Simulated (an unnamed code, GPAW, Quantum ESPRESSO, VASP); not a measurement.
## Code comparison for NiAl (P1, 2 atoms in the cell)

Self-consistent single point, at a second geometry (atoms moved at random). First geometry:

```
CELL_PARAMETERS angstrom
      2.89000     0.00000     0.00000
      0.00000     2.89000     0.00000
      0.00000     0.00000     2.89000
ATOMIC_POSITIONS crystal
  Al 0.50000 0.50000 0.50000
  Ni 0.00000 0.00000 0.00000
```

Second geometry:
```
NiAl
1.0
    2.89000     0.00000     0.00000
    0.00000     2.89000     0.00000
    0.00000     0.00000     2.89000
Al Ni
1 1
Direct
  0.50943   0.49744   0.50525
  0.99057   0.00256   0.99476
```

Shared settings, as the unnamed code writes them: kpoints.mp_grid.grid = 9 9 9; scf.occupations.method = gaussian; scf.occupations.width = 0.136 eV. Potentials and cutoffs stand in the table.

```csv
code,model,ΔF from the first geometry (meV/atom),pressure (GPa),largest force (eV/Å),cutoff
unnamed code,"PBE, default PAW files",5.9,0.61,0.369,default
Quantum ESPRESSO,"PBE, SSSP 1.1.2 efficiency (PBE) pseudopotentials",6.0,0.84,0.373,50 Ry
GPAW,"PBE, GPAW PAW datasets PBE (gpaw-data 1.0.1)",6.1,1.52,0.382,850 eV
VASP,"PBE, VASP's PBE PAW potentials (set 64)",5.9,0.65,0.372,300 eV
```

On the unnamed code's run: spin polarisation is off.

The spread over the programs that give each value: ΔF from the first geometry within 0.2 meV/atom; pressure within 0.91 GPa; largest force within 0.013 eV/Å.

The unnamed code's pressure is given at a fixed set of plane waves, as the other plane-wave codes print theirs; with its correction for the finite basis it is 0.68 GPa.

VASP's run is marked for a possible Pulay error in its stress at this cutoff; no cutoff test was made.

The starting cell has typed, rounded lattice constants, without a prior relaxation at this level. For this run, on top of that: atoms moved at random.

Left out of this page: CP2K (unsound by tests on forces, stress, charge or solver warnings); FLEUR and SIESTA (not drawn, or without a comparable value).

Keys are those of the unnamed code.
